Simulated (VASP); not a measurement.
The input files of a VASP run:

KPOINTS:
```
Automatic mesh
0
Gamma
11 11 11
0 0 0
```

**INCAR**
```
SYSTEM = NbN
PREC = Accurate
ENCUT = 520
EDIFF = 1E-6
NELM = 100
ALGO = Normal
LREAL = .FALSE.
LASPH = .TRUE.
ISMEAR = -1
SIGMA = 0.8
GGA = PE
LMAXMIX = 4
LWAVE = .FALSE.
LCHARG = .FALSE.
ISIF = 2
```

**POSCAR**
```
NbN
1
    0.0000000000     2.1950000000     2.1950000000
    2.1950000000     0.0000000000     2.1950000000
    2.1950000000     2.1950000000     0.0000000000
Nb N
1 1
Direct
  0.0000000000   0.0000000000   0.0000000000
  0.5000000000   0.5000000000   0.5000000000
```

POTCAR, in this order: Nb_sv N (PBE.64 set). Program: vasp_std.

Problem. What happens when VASP runs on this input?

Solution. There is a fault: SIGMA is far too large. The run ends without an error. Against the sound run, the energy per atom (σ→0) falls by 0.012 eV/atom; the pressure increases by 10.95 GPa.

**standard output**
```
 POSCAR found type information on POSCAR NbN
 POSCAR found :  2 types and       2 ions
 Reading from existing POTCAR
 Reading from existing POTCAR
 LDA part: xc-table for (Slater+PW92), standard interpolation
 POSCAR, INCAR and KPOINTS ok, starting setup
 WAVECAR not read
 entering main loop
       N       E                     dE             d eps       ncg     rms          rms(c)
DAV:   1     0.173648450159E+03    0.17365E+03   -0.10454E+04  1456   0.146E+03
DAV:   2    -0.142906286869E+02   -0.18794E+03   -0.18158E+03  1717   0.507E+02
DAV:   3    -0.242175957663E+02   -0.99270E+01   -0.95073E+01  2103   0.984E+01
DAV:   4    -0.248260414310E+02   -0.60845E+00   -0.60366E+00  2112   0.243E+01
DAV:   5    -0.248490895433E+02   -0.23048E-01   -0.22927E-01  2208   0.368E+00    0.127E+01
DAV:   6    -0.217143585782E+02    0.31347E+01   -0.15391E+01  2326   0.378E+01    0.472E+00
DAV:   7    -0.215607202609E+02    0.15364E+00   -0.80766E-01  2149   0.105E+01    0.284E+00
DAV:   8    -0.215521213372E+02    0.85989E-02   -0.15185E-01  2002   0.431E+00    0.897E-01
DAV:   9    -0.215482811365E+02    0.38402E-02   -0.27522E-02  2032   0.173E+00    0.383E-01
DAV:  10    -0.215486031856E+02   -0.32205E-03   -0.16314E-03  2208   0.520E-01    0.162E-01
DAV:  11    -0.215485095432E+02    0.93642E-04   -0.59386E-04  1869   0.249E-01    0.388E-02
DAV:  12    -0.215485086312E+02    0.91200E-06   -0.36521E-05  1938   0.711E-02    0.613E-03
DAV:  13    -0.215485088252E+02   -0.19401E-06   -0.21224E-06  1380   0.159E-02

 -----------------------------------------------------------------------------
|                                                                             |
|           W    W    AA    RRRRR   N    N  II  N    N   GGGG   !!!           |
|           W    W   A  A   R    R  NN   N  II  NN   N  G    G  !!!           |
|           W    W  A    A  R    R  N N  N  II  N N  N  G       !!!           |
|           W WW W  AAAAAA  RRRRR   N  N N  II  N  N N  G  GGG   !            |
|           WW  WW  A    A  R   R   N   NN  II  N   NN  G    G                |
|           W    W  A    A  R    R  N    N  II  N    N   GGGG   !!!           |
|                                                                             |
|     Your highest band is occupied at some k-points! Unless you are          |
|     performing a calculation for an insulator or semiconductor, without     |
|     unoccupied bands, you have included TOO FEW BANDS!! Please increase     |
|     the parameter NBANDS in file INCAR to ensure that the highest band      |
|     is unoccupied at all k-points. It is always recommended to include      |
|     a few unoccupied bands to accelerate the convergence of                 |
|     molecular-dynamics runs (even for insulators or semiconductors),        |
|     since the presence of unoccupied bands improves wavefunction            |
|     prediction and helps to suppress 'band-crossings'.                      |
|                                                                             |
 -----------------------------------------------------------------------------

   1 F= -.21548509E+02 E0= -.20543948E+02  d E =-.200912E+01
```

OUTCAR:
```
------------------------ aborting loop because EDIFF is reached ----------------------------------------
  FORCE on cell =-STRESS in cart. coord.  units (eV):
  Direction    XX          YY          ZZ          XY          YZ          ZX
  --------------------------------------------------------------------------------------
  Total        2.2768807      2.2768807      2.2768807     -0.0000000     -0.0000000      0.0000000
  in kB      172.4714808    172.4714808    172.4714808     -0.0000000     -0.0000000      0.0000000
  external PRESSURE =     172.4714808 kB  Pullay stress =       0.0000000 kB
  volume of cell :       21.15
      direct lattice vectors                 reciprocal lattice vectors
     0.000000000  2.195000000  2.195000000    -0.227790433  0.227790433  0.227790433
     2.195000000  0.000000000  2.195000000     0.227790433 -0.227790433  0.227790433
     2.195000000  2.195000000  0.000000000     0.227790433  0.227790433 -0.227790433
  FREE ENERGIE OF THE ION-ELECTRON SYSTEM (eV)
  ---------------------------------------------------
  free  energy   TOTEN  =       -21.5485088252 eV

  energy  without entropy=      -19.5393864149  energy(sigma->0) =      -20.54394762
```
(Selected blocks of OUTCAR.)

To mend it, set ISMEAR = 1, set SIGMA = 0.1.

The mended run (PBE GGA, plane waves, VASP's PBE PAW potentials (set 64)) converges, and its OSZICAR ends with
```
   1 F= -.20520853E+02 E0= -.20520707E+02  d E =-.438243E-03
```

The compound is NbN in the rock salt structure, the cubic δ form, which competes with hexagonal ones. The cell was not relaxed at this level. VASP warned that the highest band is occupied, so more bands are needed.
